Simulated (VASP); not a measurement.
# MoSeS in VASP: single point with PBE0

Aim: the single point of MoSeS with PBE0.

Program: VASP 6.6.1. These are calculated values, not measurements. Logs are shortened: lines on timing, memory, paths and dates and some standing lists are left out, and cuts for length are marked.

## 1. The cell of the first run

The cell holds a sheet with vacuum, 3 atoms: a = 3.176 Å, b = 3.176 Å, c = 19.236 Å, α = 90.00°, β = 90.00°, γ = 120.00°.

## 2. Single point, PBE0

POSCAR reads:

```
MoSeS
1.0
    3.1756117173      0.0000000000      0.0000000000
   -1.5878058587      2.7501604198      0.0000000000
    0.0000000000      0.0000000000     19.2356540777
S Mo Se
1 1 1
Direct
    0.6666666667      0.3333333333      0.4158943578
    0.3333333333      0.6666666667      0.4955056931
    0.6666666667      0.3333333333      0.5841056422
```

INCAR.step1 reads:

```
SYSTEM = MoSeS
PREC = Accurate
ENCUT = 400
EDIFF = 1E-5
ISMEAR = 0
SIGMA = 0.03
LREAL = .FALSE.
LASPH = .TRUE.
NELM = 120
ALGO = Normal
ISIF = 2
LWAVE = .TRUE.
LCHARG = .FALSE.
LDIPOL = .TRUE.
IDIPOL = 3
DIPOL = 0.5 0.5 0.499
GGA = PE
NBANDS = 20
GGA_COMPAT = .FALSE.
NELMDL = -8
```

INCAR.step2 reads:

```
SYSTEM = MoSeS
PREC = Accurate
ENCUT = 400
EDIFF = 1E-6
ISMEAR = 0
SIGMA = 0.03
LREAL = .FALSE.
LASPH = .TRUE.
NELM = 120
ALGO = Normal
ISIF = 2
LWAVE = .FALSE.
LCHARG = .FALSE.
LDIPOL = .TRUE.
IDIPOL = 3
DIPOL = 0.5 0.5 0.499
GGA = PE
LHFCALC = .TRUE.
AEXX = 0.25
PRECFOCK = Normal
ISTART = 1
NBANDS = 20
GGA_COMPAT = .FALSE.
```

KPOINTS reads:

```
Automatic mesh
0
G
  6 6 1
  0 0 0
```

Potentials or basis: VASP PAW PBE potentials, release 64 (S, Mo_sv, Se).

Run with:

```console
cat potpaw_PBE.64/S/POTCAR potpaw_PBE.64/Mo_sv/POTCAR potpaw_PBE.64/Se/POTCAR > POTCAR
cp INCAR.step1 INCAR
mpirun -np 1 vasp_std > vasp.out
cp INCAR.step2 INCAR
mpirun -np 1 vasp_std > vasp.out
```

OUTCAR:

```text
SYSTEM = MoSeS
   PREC = Accurate
   ENCUT = 400
   EDIFF = 1E-6
   ISMEAR = 0
   LREAL = .FALSE.
   LASPH = .TRUE.
   NELM = 120
   ISIF = 2
   GGA = PE
   LHFCALC = .TRUE.
   AEXX = 0.25
   PRECFOCK = Normal
   ISTART = 1

 ion  position               nearest neighbor table
   1  0.667  0.333  0.416-   2 2.39   2 2.39   2 2.39
   2  0.333  0.667  0.496-   1 2.39   1 2.39   1 2.39   3 2.50   3 2.50   3 2.50
   3  0.667  0.333  0.584-   2 2.50   2 2.50   2 2.50

  LATTYP: Found a hexagonal cell.
 ALAT       =     3.1756117173
 C/A-ratio  =     6.0573066830

  Lattice vectors:

 A1 = (   3.1756117173,   0.0000000000,   0.0000000000)
 A2 = (  -1.5878058587,   2.7501604198,   0.0000000000)
 A3 = (   0.0000000000,   0.0000000000,  19.2356540777)

Analysis of symmetry for initial positions (statically):
=====================================================================
 Subroutine PRICEL returns:
 Original cell was already a primitive cell.

 Routine SETGRP: Setting up the symmetry group for a
 hexagonal supercell.

 Subroutine GETGRP returns: Found  6 space group operations
 (whereof  6 operations were pure point group operations)
 out of a pool of 24 trial point group operations.

The static configuration has the point symmetry C_3v.

Analysis of symmetry for dynamics (positions and initial velocities):
=====================================================================
 Subroutine PRICEL returns:
 Original cell was already a primitive cell.

 Routine SETGRP: Setting up the symmetry group for a
 hexagonal supercell.

 Subroutine GETGRP returns: Found  6 space group operations
 (whereof  6 operations were pure point group operations)
 out of a pool of 24 trial point group operations.

The dynamic configuration has the point symmetry C_3v.

 Subroutine INISYM returns: Found  6 space group operations
 (whereof  6 operations are pure point group operations),
 and found     1 'primitive' translations

----------------------------------------------------------------------------------------

                                     Primitive cell

  volume of cell :     167.9935

  direct lattice vectors                    reciprocal lattice vectors
     3.175611717  0.000000000  0.000000000     0.314899959  0.181807576  0.000000000
    -1.587805859  2.750160420  0.000000000     0.000000000  0.363615152  0.000000000
     0.000000000  0.000000000 19.235654078     0.000000000  0.000000000  0.051986795

  length of vectors
     3.175611717  3.175611717 19.235654078     0.363615152  0.363615152  0.051986795

  position of ions in fractional coordinates (direct lattice)
     0.666666667  0.333333333  0.415894358
     0.333333333  0.666666667  0.495505693
     0.666666667  0.333333333  0.584105642

  ion indices of the primitive-cell ions
   primitive index   ion index
                 1           1
                 2           2
                 3           3

----------------------------------------------------------------------------------------

 KPOINTS: Automatic mesh

Automatic generation of k-mesh.
 Grid dimensions read from file:
 generate k-points for:    6    6    1

 Generating k-lattice:

  Cartesian coordinates                     Fractional coordinates (reciprocal lattice)
     0.052483327  0.030301263  0.000000000     0.166666667  0.000000000  0.000000000
     0.000000000  0.060602525  0.000000000     0.000000000  0.166666667  0.000000000
     0.000000000  0.000000000  0.051986795     0.000000000  0.000000000  1.000000000

  Length of vectors
     0.060602525  0.060602525  0.051986795

  Shift w.r.t. Gamma in fractional coordinates (k-lattice)
     0.000000000  0.000000000  0.000000000

 Subroutine IBZKPT returns following result:
 ===========================================

 Found      7 irreducible k-points:

 Following reciprocal coordinates:
            Coordinates               Weight
  0.000000  0.000000  0.000000      1.000000
  0.166667  0.000000  0.000000      6.000000
  0.333333  0.000000  0.000000      6.000000
  0.500000  0.000000  0.000000      3.000000
  0.166667  0.166667  0.000000      6.000000
  0.333333  0.166667  0.000000     12.000000
  0.333333  0.333333  0.000000      2.000000
   k-points           NKPTS =      7   k-points in BZ     NKDIM =     36   number of bands    NBANDS=     20
   number of dos      NEDOS =    301   number of ions     NIONS =      3
   total plane-waves  NPLWV =  72576
   dimension x,y,z NGX =    24 NGY =   24 NGZ =  126
   dimension x,y,z NGXF=    48 NGYF=   48 NGZF=  252
   ions per type =               1   1   1
   NGX,Y,Z   is equivalent  to a cutoff of  12.56, 12.56, 10.89 a.u.
   NGXF,Y,Z  is equivalent  to a cutoff of  25.13, 25.13, 21.78 a.u.
 SYSTEM =  MoSeS
   PREC   = accura    normal or accurate (medium, high low for compatibility)
   ISTART =      1    job   : 0-new  1-cont  2-samecut
   ICHARG =      0    charge: 1-file 2-atom 10-const
   ISPIN  =      1    spin polarized calculation?
   LNONCOLLINEAR =      F non collinear calculations
   LSORBIT =      F    spin-orbit coupling
   LASPH  =      T    aspherical Exc in radial PAW
   ENCUT  =  400.0 eV  29.40 Ry    5.42 a.u.   5.18  5.18 31.37*2*pi/ulx,y,z
   NELM   =    120;   NELMIN=  2; NELMDL=  0     # of ELM steps
   EDIFF  = 0.1E-05   stopping-criterion for ELM
   LREAL  =      F    real-space projection
   EDIFFG = 0.1E-04   stopping-criterion for IOM
   NSW    =      0    number of steps for IOM
   IBRION =     -1    ionic relax: 0-MD 1-quasi-New 2-CG
   NFREE  =      0    steps in history (QN), initial steepest desc. (CG)
   ISIF   =      2    stress and relaxation
   ISYM   =      3    0-nonsym 1-usesym 2-fastsym
   POTIM  = 0.5000    time-step for ionic-motion
   TEBEG  =    0.0;   TEEND  =   0.0 temperature during run
   PSTRESS=    0.0 pullay stress
   NELECT =      26.0000    total number of electrons
   NUPDOWN=      -1.0000    fix difference up-down
   EMIN   =  10.00;   EMAX   =-10.00  energy-range for DOS
   EFERMI =   0.00;   METHOD = LEGACY
   ISMEAR =     0;   SIGMA  =   0.03  broadening in eV -4-tet -1-fermi 0-gaus
   EFERMI_NEDOS =   21; number of points for ismear=-14 and -15
   IALGO  =     38    algorithm
   IMIX   =      1    mixing-type and parameters
     AMIX     =   0.40;   BMIX     =  1.00
     AMIX_MAG =   1.60;   BMIX_MAG =  1.00
  volume/ion in A,a.u.               =      56.00       377.89
  Fermi-wavevector in a.u.,A,eV,Ry     =   0.878959  1.660991 10.511432  0.772568
  Thomas-Fermi vector in A             =   1.999117
   LORBIT       =      0    0 simple, 1 ext, 2 COOP (PROOUT), +10 PAW based schemes
   GGA     = PE    functional components
   LHFCALC =     T    Hartree Fock is set to
   PRECFOCK=normal    Normal, Fast or Accurate (Low or Medium for compatibility)
   ENCUT4O =  -1.0   cutoff for four orbital integrals eV
   NKREDX  =     1    reduce k-point grid by
   NKREDY  =     1    reduce k-point grid by
   NKREDZ  =     1    reduce k-point grid by
   AEXX    =    0.2500 exact exchange contribution
   HFSCREEN=    0.0000 screening length (either q_TF or 0.3 A-1)
   HFSCREENC=   0.0000 screening length for correlation (either q_TF or 0.3 A-1)
   ENCUTFOCK=  -1.0 apply spherical cutoff to Coloumb kernel
   IVDW    =     0    specifies the selected vdW correction
   LEPSILON=     F    determine dielectric tensor
   LRPA    =     F    only Hartree local field effects (RPA)
 non-spin polarized calculation
 Gauss-broadening in eV      SIGMA  =   0.03
  energy-cutoff  :      400.00
  volume of cell :      167.99
 maximum number of plane-waves:      3065
 NGX is ok and might be reduce to    24
  NGX = 16; NGY = 16; NGZ = 96

 number of electron      26.0000001 magnetization

 dipolmoment           0.000000      0.000000     -0.035718 electrons x Angstroem

 Free energy of the ion-electron system (eV)
  ---------------------------------------------------
  ext. energy  EPLUGINS =         0.00000000
  ---------------------------------------------------
  free energy    TOTEN  =       -27.30456159 eV

  energy without entropy =      -27.30456159  energy(sigma->0) =      -27.30456159

 E-fermi :  -2.1410     XC(G=0):  -3.1861

 val. band max:       -2.2831577614   @ k =   0.3333   0.3333   0.0000
 cond. band min:       0.7150304029   @ k =   0.1667   0.1667   0.0000
 fundamental gap:      2.9981881643
 Fermi energy:        -2.1409569642

 k-point     1 :       0.0000    0.0000    0.0000
  band No.  band energies     occupation
      1     -67.1423      2.00000
      2     -39.9207      2.00000
      3     -39.6135      2.00000
      4     -39.6135      2.00000
      5     -18.3658      2.00000
      6     -16.9272      2.00000
[... 12 lines left out ...]
     19       4.4074      0.00000
     20       4.7639      0.00000

 k-point     2 :       0.1667    0.0000    0.0000
  band No.  band energies     occupation
      1     -67.1307      2.00000
      2     -39.8972      2.00000
      3     -39.7318      2.00000
      4     -39.6405      2.00000
      5     -17.9003      2.00000
      6     -16.7054      2.00000
[... 12 lines left out ...]
     19       4.9668      0.00000
     20       5.3738      0.00000

 k-point     3 :       0.3333    0.0000    0.0000
  band No.  band energies     occupation
      1     -67.1073      2.00000
      2     -39.9631      2.00000
      3     -39.8488      2.00000
      4     -39.6944      2.00000
      5     -16.7813      2.00000
      6     -16.1948      2.00000
[... 12 lines left out ...]
     19       6.4092      0.00000
     20       6.7361      0.00000

 k-point     4 :       0.5000    0.0000    0.0000
  band No.  band energies     occupation
      1     -67.0956      2.00000
      2     -40.0759      2.00000
      3     -39.8243      2.00000
      4     -39.7213      2.00000
      5     -16.0513      2.00000
      6     -15.8898      2.00000
[... 12 lines left out ...]
     19       7.0502      0.00000
     20       7.2969      0.00000

 k-point     5 :       0.1667    0.1667    0.0000
  band No.  band energies     occupation
      1     -67.1132      2.00000
      2     -39.8842      2.00000
      3     -39.8611      2.00000
      4     -39.7032      2.00000
      5     -17.0975      2.00000
      6     -16.3301      2.00000
[... 12 lines left out ...]
     19       6.0234      0.00000
     20       6.3918      0.00000

 k-point     6 :       0.3333    0.1667    0.0000
  band No.  band energies     occupation
      1     -67.0956      2.00000
      2     -40.0174      2.00000
      3     -39.8247      2.00000
      4     -39.7813      2.00000
      5     -16.0848      2.00000
      6     -15.8769      2.00000
[... 12 lines left out ...]
     19       7.1969      0.00000
     20       7.8169      0.00000

 k-point     7 :       0.3333    0.3333    0.0000
  band No.  band energies     occupation
      1     -67.0898      2.00000
      2     -39.9519      2.00000
      3     -39.9174      2.00000
      4     -39.8126      2.00000
      5     -15.7129      2.00000
      6     -15.6756      2.00000
[... 12 lines left out ...]
     19       6.5398      0.00000
     20       8.7421      0.00000

------------------------ aborting loop because EDIFF is reached ----------------------------------------

 vacuum level on the upper side and lower side of the slab       (xc-potential included)        -0.366         0.351

  FORCE on cell =-STRESS in cart. coord.  units (eV):
  Direction    XX          YY          ZZ          XY          YZ          ZX
  --------------------------------------------------------------------------------------
  -------------------------------------------------------------------------------------
  Total        0.9155887      0.9155887     -0.4935556     -0.0000000      0.0000000      0.0000000
  in kB        8.7320988      8.7320988     -4.7071092     -0.0000000      0.0000000      0.0000000
  external PRESSURE =       4.2523628 kB  Pullay stress =       0.0000000 kB

 VOLUME and BASIS-vectors are now :
 -----------------------------------------------------------------------------
  energy-cutoff  :      400.00
  volume of cell :      167.99
      direct lattice vectors                 reciprocal lattice vectors
     3.175611717  0.000000000  0.000000000     0.314899959  0.181807576  0.000000000
    -1.587805859  2.750160420  0.000000000     0.000000000  0.363615152  0.000000000
     0.000000000  0.000000000 19.235654078     0.000000000  0.000000000  0.051986795

 POSITION                                       TOTAL-FORCE (eV/Angst)
 -----------------------------------------------------------------------------------
      1.58781      0.91672      8.00000         0.000000      0.000000      0.079386
     -0.00000      1.83344      9.53138         0.000000      0.000000      0.047027
      1.58781      0.91672     11.23565        -0.000000     -0.000000     -0.126413
 -----------------------------------------------------------------------------------
    total drift:                               -0.000000     -0.000000      0.000196

  FREE ENERGIE OF THE ION-ELECTRON SYSTEM (eV)
  ---------------------------------------------------
  free  energy   TOTEN  =       -27.3045615861 eV

  energy  without entropy=      -27.3045615861  energy(sigma->0) =      -27.30456159

 vacuum level on the upper side and lower side of the slab         3.686         4.427
```

Wall time 18 min (1 thread of Oxide Virtual Turin-like, shared host); peak memory 0.24 GiB.

What came out:

| Item | Value |
| --- | --- |
| Free energy | -27.3046 eV |
| Largest force | 0.126 eV/Å |
| Band gap on the k mesh | 3.00 eV |

Forces in eV/Å, atoms in the order of the input:
```
S    0.000  0.000  0.079
Mo   0.000  0.000  0.047
Se   0.000  0.000 -0.126
```

Caveat: the PAW data sets were made with another functional, which shifts forces and pressure a little.
